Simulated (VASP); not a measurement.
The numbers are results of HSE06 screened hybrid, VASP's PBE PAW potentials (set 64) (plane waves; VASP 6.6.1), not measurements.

VASP ran on this input.

KPOINTS:
```
Automatic mesh
0
Gamma
1 1 1
0 0 0
```

INCAR:
```
AEXX  =  0.25
ALGO  =  Normal
EDIFF  =  1E-5
ENCUT  =  400
GGA  =  PE
HFSCREEN  =  0.2
ISIF  =  0
ISMEAR  =  0
ISYM  =  0
LASPH  =  .TRUE.
LCHARG  =  .FALSE.
LHFCALC  =  .TRUE.
LMAXMIX  =  4
LREAL  =  Auto
LWAVE  =  .FALSE.
NELECT  =  254.0
NELM  =  50
NELMIN  =  4
PREC  =  Normal
PRECFOCK  =  Fast
SIGMA  =  0.05
SYSTEM  =  AlGa31As32
```

**POSCAR**
```
AlGa31As32
1
   11.5222104216     0.0000000000     0.0000000000
    0.0000000000    11.5222104216     0.0000000000
    0.0000000000     0.0000000000    11.5222104216
Ga As Al
31 32 1
Direct
  0.5000327678   0.0001053718   0.0002037753
  0.7499828793   0.2497957281   0.0003367161
  0.7499428553   0.9999780406   0.2500853405
  0.9999728543   0.9999348569   0.0000129677
  0.2501963878   0.2500462711   0.0002014720
  0.4999008137   0.4998402010   0.0002079076
  0.7499657769   0.7499810995   0.9999784236
  0.2501786988   0.0001782660   0.2501845441
  0.5006115949   0.2505864130   0.2506706424
  0.7499729906   0.5000067987   0.2503205876
  0.4999215237   0.0000264430   0.4999244880
  0.7498696392   0.2502048624   0.4998890052
  0.7499724297   0.9999203995   0.7499229619
  0.9999237621   0.4999932886   0.0002977214
  0.2498684936   0.7500719793   0.0003115552
  0.0000540285   0.2500952191   0.2501265306
  0.2504293053   0.5005242879   0.2504176365
  0.4998866239   0.7499736258   0.2502077875
  0.9998706692   0.9999446533   0.5000873987
  0.2502971304   0.2503410703   0.5005963868
  0.7494807837   0.7494326899   0.5006980380
  0.2499861202   0.0000231395   0.7499726291
  0.4998178388   0.2500027660   0.7501168106
  0.7502209787   0.4998372473   0.7504059112
  0.0000300160   0.7499935230   0.2500677047
  0.0000375927   0.4998996498   0.4998917371
  0.2501660886   0.7499846105   0.4997452578
  0.0001576608   0.2498538324   0.7499752664
  0.2494211741   0.5003667716   0.7506555158
  0.5001665354   0.7499997007   0.7501693826
  0.9998316157   0.7501209701   0.7499308730
  0.6248019665   0.1252077842   0.1253164771
  0.8749531185   0.3751031780   0.1251206869
  0.8749733002   0.1251137765   0.3750996853
  0.1250085496   0.1250437957   0.1249970122
  0.3751435801   0.3750194407   0.1253778041
  0.6250029329   0.6250369511   0.1250302174
  0.8749780546   0.8750405071   0.1249772285
  0.3751111673   0.1254433068   0.3750502998
  0.6246711092   0.3759005215   0.3758197147
  0.8748860347   0.6251848841   0.3752179054
  0.6249934239   0.1251191922   0.6250230339
  0.8750992089   0.3749479884   0.6250388307
  0.8750172669   0.1250068272   0.8749790513
  0.1250405214   0.6248790106   0.1251226280
  0.3750838437   0.8751306188   0.1250701620
  0.1252788176   0.3750622583   0.3750341066
  0.3754654917   0.6248993062   0.3754798584
  0.6251299119   0.8748667279   0.3751715200
  0.1250799786   0.1250600519   0.6249014988
  0.3750688130   0.3756835919   0.6252902516
  0.6246154759   0.6244300200   0.6251935047
  0.8748009773   0.8749367910   0.6248390167
  0.3750407274   0.1250281306   0.8750227413
  0.6249801694   0.3748848110   0.8751552519
  0.8751418140   0.6249668284   0.8751140630
  0.1250243195   0.8751506774   0.3750871080
  0.1249040414   0.6252066245   0.6249120196
  0.3749973426   0.8749946475   0.6250501713
  0.1248320165   0.3749723578   0.8752467282
  0.3750122833   0.6251706112   0.8752386377
  0.6249265007   0.8751559205   0.8750723806
  0.1249866978   0.8750540087   0.8749668792
  0.4996299134   0.5001420753   0.5006605502
```

POTCAR, in this order: Ga As Al (PBE.64 set). Program: vasp_gam. Read from the step before: WAVECAR.

What VASP printed:

OSZICAR:
```
       N       E                     dE             d eps       ncg     rms          rms(c)
DAV:   1    -0.317111844141E+03   -0.31711E+03   -0.22093E+01   324   0.124E+01    0.147E+01
DAV:   2    -0.317252266159E+03   -0.14042E+00   -0.66331E-01   387   0.144E+00    0.110E+01
DAV:   3    -0.317205516669E+03    0.46749E-01   -0.32992E-02   387   0.321E-01    0.690E+00
DAV:   4    -0.317192369425E+03    0.13147E-01   -0.14154E-02   360   0.198E-01    0.405E+00
DAV:   5    -0.317194868828E+03   -0.24994E-02   -0.65511E-03   360   0.131E-01    0.237E+00
DAV:   6    -0.317199999494E+03   -0.51307E-02   -0.43379E-03   360   0.111E-01    0.139E+00
DAV:   7    -0.317199098731E+03    0.90076E-03   -0.29545E-03   360   0.970E-02    0.798E-01
DAV:   8    -0.317197625076E+03    0.14737E-02   -0.14888E-03   369   0.742E-02    0.451E-01
DAV:   9    -0.317197341852E+03    0.28322E-03   -0.11910E-03   360   0.490E-02    0.253E-01
DAV:  10    -0.317197509477E+03   -0.16762E-03   -0.86253E-04   360   0.277E-02    0.145E-01
DAV:  11    -0.317197806588E+03   -0.29711E-03   -0.75046E-04   342   0.170E-02    0.973E-02
DAV:  12    -0.317198151293E+03   -0.34470E-03   -0.79276E-04   324   0.156E-02    0.824E-02
DAV:  13    -0.317198523181E+03   -0.37189E-03   -0.92568E-04   360   0.177E-02    0.814E-02
DAV:  14    -0.317198915178E+03   -0.39200E-03   -0.11039E-03   369   0.192E-02    0.849E-02
DAV:  15    -0.317199322268E+03   -0.40709E-03   -0.13064E-03   360   0.207E-02    0.889E-02
DAV:  16    -0.317199738846E+03   -0.41658E-03   -0.15084E-03   360   0.218E-02    0.923E-02
DAV:  17    -0.317200157614E+03   -0.41877E-03   -0.16859E-03   369   0.227E-02    0.948E-02
DAV:  18    -0.317200569300E+03   -0.41169E-03   -0.18158E-03   360   0.235E-02    0.964E-02
DAV:  19    -0.317200962857E+03   -0.39356E-03   -0.18788E-03   369   0.240E-02    0.971E-02
DAV:  20    -0.317201326682E+03   -0.36383E-03   -0.18628E-03   360   0.244E-02    0.966E-02
DAV:  21    -0.317201649852E+03   -0.32317E-03   -0.17651E-03   360   0.245E-02    0.949E-02
DAV:  22    -0.317201924085E+03   -0.27423E-03   -0.15948E-03   360   0.243E-02    0.920E-02
DAV:  23    -0.317202144888E+03   -0.22080E-03   -0.13715E-03   369   0.239E-02    0.879E-02
DAV:  24    -0.317202312481E+03   -0.16759E-03   -0.11220E-03   369   0.231E-02    0.825E-02
DAV:  25    -0.317202431214E+03   -0.11873E-03   -0.87428E-04   351   0.219E-02    0.761E-02
DAV:  26    -0.317202508559E+03   -0.77345E-04   -0.65148E-04   360   0.205E-02    0.690E-02
DAV:  27    -0.317202553497E+03   -0.44938E-04   -0.46685E-04   360   0.188E-02    0.613E-02
DAV:  28    -0.317202575140E+03   -0.21642E-04   -0.32374E-04   360   0.169E-02    0.535E-02
DAV:  29    -0.317202581616E+03   -0.64762E-05   -0.21826E-04   369   0.149E-02    0.457E-02
DAV:  30    -0.317202579341E+03    0.22753E-05   -0.14258E-04   324   0.129E-02    0.384E-02
DAV:  31    -0.317202572928E+03    0.64124E-05   -0.91670E-05   270   0.113E-02
   1 F= -.31720257E+03 E0= -.31719910E+03  d E =-.694433E-02
```

**OUTCAR**
```
------------------------ aborting loop because EDIFF is reached ----------------------------------------
  volume of cell :     1529.70
      direct lattice vectors                 reciprocal lattice vectors
    11.522210422  0.000000000  0.000000000     0.086788903  0.000000000  0.000000000
     0.000000000 11.522210422  0.000000000     0.000000000  0.086788903  0.000000000
     0.000000000  0.000000000 11.522210422     0.000000000  0.000000000  0.086788903
  FREE ENERGIE OF THE ION-ELECTRON SYSTEM (eV)
  ---------------------------------------------------
  free  energy   TOTEN  =      -317.2025729281 eV

  energy  without entropy=     -317.1956286026  energy(sigma->0) =     -317.19910077

  exchange ACFDT corr.  =         0.00000000  see jH, gK, PRB 81, 115126
```
(Selected blocks of OUTCAR.)

**OUTCAR**
```
 val. band max:        1.8930962949   @ k =   0.0000   0.0000   0.0000

 cond. band min:       2.0484424684   @ k =   0.0000   0.0000   0.0000


 Fermi energy:         1.9752390162

 k-point     1 :       0.0000    0.0000    0.0000
  band No.  band energies     occupation
      1     -11.5939      2.00000
      2     -10.7083      2.00000
      3     -10.7070      2.00000
      4     -10.7069      2.00000
      5     -10.7059      2.00000
      6     -10.7043      2.00000
      7     -10.6708      2.00000
      8     -10.0346      2.00000
      9     -10.0340      2.00000
     10     -10.0331      2.00000
     11     -10.0324      2.00000
     12     -10.0320      2.00000
     13     -10.0313      2.00000
     14     -10.0303      2.00000
     15     -10.0298      2.00000
     16     -10.0291      2.00000
     17     -10.0284      2.00000
     18     -10.0270      2.00000
     19      -9.9877      2.00000
     20      -9.9338      2.00000
     21      -9.9326      2.00000
     22      -9.9310      2.00000
     23      -9.8960      2.00000
     24      -9.2022      2.00000
     25      -9.2020      2.00000
     26      -9.1939      2.00000
     27      -9.1642      2.00000
     28      -9.1634      2.00000
     29      -9.1625      2.00000
     30      -9.1598      2.00000
     31      -9.1591      2.00000
     32      -9.1564      2.00000
     33      -5.1907      2.00000
     34      -5.1901      2.00000
     35      -5.1573      2.00000
     36      -4.9933      2.00000
     37      -4.9914      2.00000
     38      -4.9908      2.00000
     39      -4.9904      2.00000
     40      -4.9894      2.00000
     41      -4.9552      2.00000
     42      -4.9421      2.00000
     43      -4.9409      2.00000
     44      -4.9402      2.00000
     45      -4.7577      2.00000
     46      -3.9800      2.00000
     47      -3.9784      2.00000
     48      -3.9778      2.00000
     49      -3.9700      2.00000
     50      -3.9688      2.00000
     51      -3.9678      2.00000
...
```

The cell is charged, with a uniform compensating background. The supercell is sampled at Γ alone, which is coarse: total energies, pressure and levels can be off, energies of defects by several tenths of an eV.

The cell is a supercell with a defect, built from GaAs (zinc blende): Al_Ga, charge +2. Al and Ga have the same valence, so the two missing electrons leave holes at the top of the host's valence band, not in a deep defect level. The "cond. band min" printed above is such an emptied valence level, and its distance from the "val. band max" is not the band gap. The cell's shape comes from a PBE relaxation. The run is not spin-polarised, so no state with unpaired spins was tried.
